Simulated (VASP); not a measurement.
# CoTe in VASP: single point with PBE

Aim: the single point of CoTe with PBE.

Program: VASP 6.6.1. These are calculated values, not measurements. Logs are shortened: lines on timing, memory, paths and dates and some standing lists are left out, and cuts for length are marked.

## 1. The cell of the first run

The cell holds a cluster in a box, 2 atoms: a = 11.000 Å, b = 11.000 Å, c = 11.000 Å, α = 90.00°, β = 90.00°, γ = 90.00°.

## 2. Single point, PBE, collinear spin, ferromagnetic start

Input file INCAR:

```
SYSTEM = CoTe
PREC = Accurate
ENCUT = 520
EDIFF = 1E-6
ISMEAR = -1
SIGMA = 0.1
LREAL = .False.
LASPH = .True.
NELM = 200
ALGO = Normal
ISIF = 2
LWAVE = .False.
LCHARG = .False.
ISPIN = 2
MAGMOM = 3 0
LORBIT = 11
LMAXMIX = 4
GGA = PE
NBANDS = 18
GGA_COMPAT = .False.
```

Input file KPOINTS:

```
Automatic mesh
0
Gamma
  1 1 1
  0 0 0
```

Input file POSCAR:

```
CoTe
1.0
   11.0000000000      0.0000000000      0.0000000000
    0.0000000000     11.0000000000      0.0000000000
    0.0000000000      0.0000000000     11.0000000000
Co Te
1 1
Direct
    0.4989042483      0.4918756075      0.3848523318
    0.4989042483      0.4918756075      0.6030341500
```

Potentials or basis: VASP PAW PBE potentials, release 64 (Co, Te).

Started as:

```
> cat potpaw_PBE.64/Co/POTCAR potpaw_PBE.64/Te/POTCAR > POTCAR
> mpirun -np 1 vasp_gam > vasp.out
```

OUTCAR:

```text
SYSTEM = CoTe
   PREC = Accurate
   ENCUT = 520
   EDIFF = 1E-6
   ISMEAR = -1
   LREAL = .False.
   LASPH = .True.
   NELM = 200
   ISIF = 2
   ISPIN = 2
   LORBIT = 11
   GGA = PE

 ion  position               nearest neighbor table
   1  0.499  0.492  0.385-   2 2.40
   2  0.499  0.492  0.603-   1 2.40

  LATTYP: Found a simple cubic cell.
 ALAT       =    11.0000000000

  Lattice vectors:

 A1 = (  11.0000000000,   0.0000000000,   0.0000000000)
 A2 = (   0.0000000000,  11.0000000000,   0.0000000000)
 A3 = (   0.0000000000,   0.0000000000,  11.0000000000)

Analysis of symmetry for initial positions (statically):
=====================================================================
 Subroutine PRICEL returns:
 Original cell was already a primitive cell.

 Routine SETGRP: Setting up the symmetry group for a
 simple cubic supercell.

 Subroutine GETGRP returns: Found  8 space group operations
 (whereof  1 operations were pure point group operations)
 out of a pool of 48 trial point group operations.

The static configuration has the point symmetry C_1 .
 The point group associated with its full space group is C_4v.

Analysis of symmetry for dynamics (positions and initial velocities):
=====================================================================
 Subroutine PRICEL returns:
 Original cell was already a primitive cell.

 Routine SETGRP: Setting up the symmetry group for a
 simple cubic supercell.

 Subroutine GETGRP returns: Found  8 space group operations
 (whereof  1 operations were pure point group operations)
 out of a pool of 48 trial point group operations.

The dynamic configuration has the point symmetry C_1 .
 The point group associated with its full space group is C_4v.

Analysis of structural, dynamic, and magnetic symmetry:
=====================================================================
 Subroutine PRICEL returns:
 Original cell was already a primitive cell.

 Routine SETGRP: Setting up the symmetry group for a
 simple cubic supercell.

 Subroutine GETGRP returns: Found  8 space group operations
 (whereof  1 operations were pure point group operations)
 out of a pool of 48 trial point group operations.

The overall configuration has the point symmetry C_1 .
 The point group associated with its full space group is C_4v.

 Subroutine INISYM returns: Found  8 space group operations
 (whereof  1 operations are pure point group operations),
 and found     1 'primitive' translations

----------------------------------------------------------------------------------------

                                     Primitive cell

  volume of cell :    1331.0000

  direct lattice vectors                    reciprocal lattice vectors
    11.000000000  0.000000000  0.000000000     0.090909091  0.000000000  0.000000000
     0.000000000 11.000000000  0.000000000     0.000000000  0.090909091  0.000000000
     0.000000000  0.000000000 11.000000000     0.000000000  0.000000000  0.090909091

  length of vectors
    11.000000000 11.000000000 11.000000000     0.090909091  0.090909091  0.090909091

  position of ions in fractional coordinates (direct lattice)
     0.498904248  0.491875607  0.384852332
     0.498904248  0.491875607  0.603034150

  ion indices of the primitive-cell ions
   primitive index   ion index
                 1           1
                 2           2

----------------------------------------------------------------------------------------

 KPOINTS: Automatic mesh

Automatic generation of k-mesh.
 Grid dimensions read from file:
 generate k-points for:    1    1    1

 Generating k-lattice:

  Cartesian coordinates                     Fractional coordinates (reciprocal lattice)
     0.090909091  0.000000000  0.000000000     1.000000000  0.000000000  0.000000000
     0.000000000  0.090909091  0.000000000     0.000000000  1.000000000  0.000000000
     0.000000000  0.000000000  0.090909091     0.000000000  0.000000000  1.000000000

  Length of vectors
     0.090909091  0.090909091  0.090909091

  Shift w.r.t. Gamma in fractional coordinates (k-lattice)
     0.000000000  0.000000000  0.000000000

 Subroutine IBZKPT returns following result:
 ===========================================

 Found      1 irreducible k-points:

 Following reciprocal coordinates:
            Coordinates               Weight
  0.000000  0.000000  0.000000      1.000000
   k-points           NKPTS =      1   k-points in BZ     NKDIM =      1   number of bands    NBANDS=     18
   number of dos      NEDOS =    301   number of ions     NIONS =      2
   total plane-waves  NPLWV = 592704
   dimension x,y,z NGX =    84 NGY =   84 NGZ =   84
   dimension x,y,z NGXF=   168 NGYF=  168 NGZF=  168
   ions per type =               1   1
   NGX,Y,Z   is equivalent  to a cutoff of  12.70, 12.70, 12.70 a.u.
   NGXF,Y,Z  is equivalent  to a cutoff of  25.39, 25.39, 25.39 a.u.
 SYSTEM =  CoTe
   PREC   = accura    normal or accurate (medium, high low for compatibility)
   ISTART =      0    job   : 0-new  1-cont  2-samecut
   ICHARG =      2    charge: 1-file 2-atom 10-const
   ISPIN  =      2    spin polarized calculation?
   LNONCOLLINEAR =      F non collinear calculations
   LSORBIT =      F    spin-orbit coupling
   LASPH  =      T    aspherical Exc in radial PAW
   ENCUT  =  520.0 eV  38.22 Ry    6.18 a.u.  20.45 20.45 20.45*2*pi/ulx,y,z
   NELM   =    200;   NELMIN=  2; NELMDL= -5     # of ELM steps
   EDIFF  = 0.1E-05   stopping-criterion for ELM
   LREAL  =      F    real-space projection
   EDIFFG = 0.1E-04   stopping-criterion for IOM
   NSW    =      0    number of steps for IOM
   IBRION =     -1    ionic relax: 0-MD 1-quasi-New 2-CG
   NFREE  =      0    steps in history (QN), initial steepest desc. (CG)
   ISIF   =      2    stress and relaxation
   ISYM   =      2    0-nonsym 1-usesym 2-fastsym
   POTIM  = 0.5000    time-step for ionic-motion
   TEBEG  =    0.0;   TEEND  =   0.0 temperature during run
   PSTRESS=    0.0 pullay stress
   NELECT =      15.0000    total number of electrons
   NUPDOWN=      -1.0000    fix difference up-down
   EMIN   =  10.00;   EMAX   =-10.00  energy-range for DOS
   EFERMI =   0.00;   METHOD = LEGACY
   ISMEAR =    -1;   SIGMA  =   0.10  broadening in eV -4-tet -1-fermi 0-gaus
   EFERMI_NEDOS =   21; number of points for ismear=-14 and -15
   IALGO  =     38    algorithm
   IMIX   =      4    mixing-type and parameters
     AMIX     =   0.40;   BMIX     =  1.00
     AMIX_MAG =   1.60;   BMIX_MAG =  1.00
  volume/ion in A,a.u.               =     665.50      4491.02
  Fermi-wavevector in a.u.,A,eV,Ry     =   0.367039  0.693604  1.832948  0.134718
  Thomas-Fermi vector in A             =   1.291844
   LORBIT       =     11    0 simple, 1 ext, 2 COOP (PROOUT), +10 PAW based schemes
   GGA     = PE    functional components
   LHFCALC =     F    Hartree Fock is set to
   AEXX    =    0.0000 exact exchange contribution
   IVDW    =     0    specifies the selected vdW correction
   LEPSILON=     F    determine dielectric tensor
   LRPA    =     F    only Hartree local field effects (RPA)
 spin polarized calculation
  energy-cutoff  :      520.00
  volume of cell :     1331.00
 maximum number of plane-waves:     17913
 NGX is ok and might be reduce to    84
   NGX = 41   NGY = 41   NGZ = 41

 number of electron      15.0000001 magnetization       2.9826435

 Free energy of the ion-electron system (eV)
  ---------------------------------------------------
  ext. energy  EPLUGINS =         0.00000000
  ---------------------------------------------------
  free energy    TOTEN  =        -5.95295071 eV

  energy without entropy =       -5.77511369  energy(sigma->0) =       -5.86403220

 E-fermi :  -4.4173     XC(G=0):  -1.0489

 val. band max:       -4.4382043611   @ k =   0.0000   0.0000   0.0000
 cond. band min:      -3.7476282745   @ k =   0.0000   0.0000   0.0000
 fundamental gap:      0.6905760866
 Fermi energy:        -4.4172837290

 spin component 1

 k-point     1 :       0.0000    0.0000    0.0000
  band No.  band energies     occupation
      1     -14.2959      1.00000
      2      -7.0392      1.00000
      3      -6.8869      1.00000
      4      -6.8869      1.00000
      5      -6.4159      1.00000
      6      -6.4158      1.00000
[... 10 lines left out ...]
     17       1.1955      0.00000
     18       1.1955      0.00000
 Fermi energy:        -4.4172837290

 spin component 2

 k-point     1 :       0.0000    0.0000    0.0000
  band No.  band energies     occupation
      1     -13.8835      1.00000
      2      -6.5112      1.00000
      3      -5.1646      0.99943
      4      -5.1646      0.99943
      5      -4.6404      0.90306
      6      -4.4382      0.55215
[... 10 lines left out ...]
     17       1.3292      0.00000
     18       1.3293      0.00000

------------------------ aborting loop because EDIFF is reached ----------------------------------------

  FORCE on cell =-STRESS in cart. coord.  units (eV):
  Direction    XX          YY          ZZ          XY          YZ          ZX
  --------------------------------------------------------------------------------------
  -------------------------------------------------------------------------------------
  Total        0.0078971      0.0078971     -3.2315623      0.0000000      0.0000000      0.0000000
  in kB        0.0095061      0.0095061     -3.8899594      0.0000000      0.0000000      0.0000000
  external PRESSURE =      -1.2903157 kB  Pullay stress =       0.0000000 kB

 VOLUME and BASIS-vectors are now :
 -----------------------------------------------------------------------------
  energy-cutoff  :      520.00
  volume of cell :     1331.00
      direct lattice vectors                 reciprocal lattice vectors
    11.000000000  0.000000000  0.000000000     0.090909091  0.000000000  0.000000000
     0.000000000 11.000000000  0.000000000     0.000000000  0.090909091  0.000000000
     0.000000000  0.000000000 11.000000000     0.000000000  0.000000000  0.090909091

 POSITION                                       TOTAL-FORCE (eV/Angst)
 -----------------------------------------------------------------------------------
      5.48795      5.41063      4.23338        -0.000000      0.000000      1.337159
      5.48795      5.41063      6.63338         0.000000      0.000000     -1.337159
 -----------------------------------------------------------------------------------
    total drift:                               -0.000074     -0.000049      0.000116

  FREE ENERGIE OF THE ION-ELECTRON SYSTEM (eV)
  ---------------------------------------------------
  free  energy   TOTEN  =        -5.9529507087 eV

  energy  without entropy=       -5.7751136858  energy(sigma->0) =       -5.86403220

 total charge

# of ion       s       p       d       tot
------------------------------------------
    1        0.437   0.088   7.245   7.769
    2        1.387   1.920   0.016   3.323
--------------------------------------------------
tot          1.824   2.008   7.261  11.093

 magnetization (x)

# of ion       s       p       d       tot
------------------------------------------
    1        0.027   0.005   2.081   2.112
    2        0.006   0.341  -0.001   0.345
--------------------------------------------------
tot          0.033   0.345   2.079   2.457
```

It took 5.1 min on 1 thread of Intel Xeon 8481C, shared host; peak memory 1.4 GiB.

What came out:

| Item | Value |
| --- | --- |
| Free energy | -5.9530 eV |
| Largest force | 1.337 eV/Å |
| Gap between the frontier levels | zero (filled and empty bands touch) |
| Net moment | 2.98 μB per cell |
| Site moments | Co +2.11; Te +0.34 μB |
| Valence electrons inside the program's atomic spheres | Co 7.77; Te 3.32 |

Forces on the atoms (eV/Å):
```
Co   0.000  0.000  1.337
Te   0.000  0.000 -1.337
```

Levels at points of the mesh, in eV from the Fermi level:
Spin up:
```tsv
k point	band 6	band 7	band 8	band 9	band 10	band 11	band 12	band 13
(0.00, 0.00, 0.00)	-2.00	-1.20	-0.54	-0.54	1.10	3.94	3.94	4.36
```
Spin down:
| k point | band 3 | band 4 | band 5 | band 6 | band 7 | band 8 | band 9 | band 10 | band 11 | band 12 |
| --- | --- | --- | --- | --- | --- | --- | --- | --- | --- | --- |
| (0.00, 0.00, 0.00) | -0.75 | -0.75 | -0.22 | -0.02 | -0.02 | 0.67 | 0.67 | 1.65 | 4.22 | 4.22 |

Caveat: spin-orbit coupling is left out, which moves the levels of the heavy elements.
